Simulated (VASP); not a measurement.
The run uses LDA (Ceperley-Alder, Perdew-Zunger) with VASP's LDA PAW potentials (set 64) and plane waves.

VASP input:

POSCAR:
```
Bi2TeSe2
19.0361720
  0.1076723829   0.0621646516   0.5000000000
 -0.1076723829   0.0621646516   0.5000000000
  0.0000000000  -0.1243293557   0.5000000000
Bi Se Te
2 2 1
Cartesian
  0.0000000000  -0.0000000209   0.5970900000
  0.0000000000  -0.0000000316   0.9029100000
  0.0000000000  -0.0000000111   0.3174000000
 -0.0000000000  -0.0000000414   1.1826000000
  0.0000000000   0.0000000000   0.0000000000
```

KPOINTS:
```
Automatic
0
G
  4 4 4
0 0 0
```

INCAR:
```
# general
SYSTEM  = Bi2TeSe2
PREC    = Accurate
ENCUT   = 300   # plane-wave cut-off (eV)
LREAL   = F   # projection in real space or not
LASPH   = T   # aspherical one-centre terms

# electronic loop
EDIFF   = 1E-6   # SCF stop (eV)
NELM    = 100   # most electronic steps
ALGO    = Normal
LMAXMIX = 4   # l cut-off of mixed one-centre charges

# smearing
ISMEAR  = -1   # Fermi-Dirac
SIGMA   = 0.1

# ions
ISIF    = 2   # forces and stress, cell fixed

# output
LWAVE   = F
LCHARG  = F
```

POTCAR, in this order: Bi_d Se Te (LDA.64 set). Program: vasp_std.

Q: What will the output report for the number of irreducible k-points (NKPTS), largest plane-wave count, number of space-group operations, FFT grid (NGX, NGY, NGZ)?

A: 
```
Item                                           Value
--------------------------------------  ------------
number of irreducible k-points (NKPTS)            13
largest plane-wave count                        1647
number of space-group operations                  12
FFT grid (NGX, NGY, NGZ)                56 × 56 × 56
```

The structure comes from a measured Bi2TeSe2 entry of the Crystallography Open Database, whose conditions weren't checked. The cell was not relaxed at this level, and its volume differs by -5.9 % from that entry's, as the lattice was scaled by 0.98. The k-mesh is coarse (spacing up to 0.45 per Å, 2π included).
